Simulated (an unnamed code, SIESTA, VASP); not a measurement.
# One structure in several programs: BaTe (Fm-3m, 2 atoms in the cell)

Self-consistent single point.

```xyz
2
Lattice="0.0000 3.5000 3.5000 3.5000 0.0000 3.5000 3.5000 3.5000 0.0000" Properties=species:S:1:pos:R:3 pbc="T T T"
Ba     0.0000     0.0000     0.0000
Te     3.5000     3.5000     3.5000
```

Shared settings, as the unnamed code writes them: kpoints.mp_grid.grid = 8 8 8; magnetization.spin_orbit = true; scf.occupations.method = fermi_dirac; scf.occupations.width = 0.0007 Ry. Potentials and cutoffs stand in the table.

```json
[
 {"code": "unnamed code", "model": "PBE with spin-orbit coupling, default PAW files", "pressure (GPa)": "0.83", "gap on the mesh (eV)": "1.332", "cutoff": "default"},
 {"code": "VASP", "model": "PBE, spin-orbit coupling, VASP's PBE PAW potentials (set 64)", "pressure (GPa)": "–", "gap on the mesh (eV)": "1.244", "cutoff": "300 eV"},
 {"code": "SIESTA", "model": "GGA PBE with spin-orbit coupling, numerical atomic orbitals TZP, PseudoDojo PBE fully relativistic norm-conserving potentials (rewritten from UPF to PSML)", "pressure (GPa)": "–", "gap on the mesh (eV)": "2.346", "cutoff": "grid 350 Ry"}
]
```

A dash marks a value that a program does not give, or that is left out as unsure.

Gaps are read on the mesh.

The spread over the programs that give each value: gap on the mesh within 1.102 eV.

SIESTA uses small atom-centred bases, whose incompleteness enters pressures, forces and empty levels differently from a plane-wave cutoff. In the gap, SIESTA (by 1.059) lies more than 0.12 eV from the median of the plane-wave programs. This is an artefact of its basis, not a PBE result: the automatic TZP set gives Ba no d functions, and the lowest empty states of BaTe are largely Ba 5d.

VASP's run is marked for a possible Pulay error in its stress at this cutoff; no cutoff test was made.

The starting cell has typed, rounded lattice constants, without a prior relaxation at this level.

Left out of this page: Elk (with a known weakness of the program); FLEUR (not drawn, or without a comparable value).

Keys are those of the unnamed code.
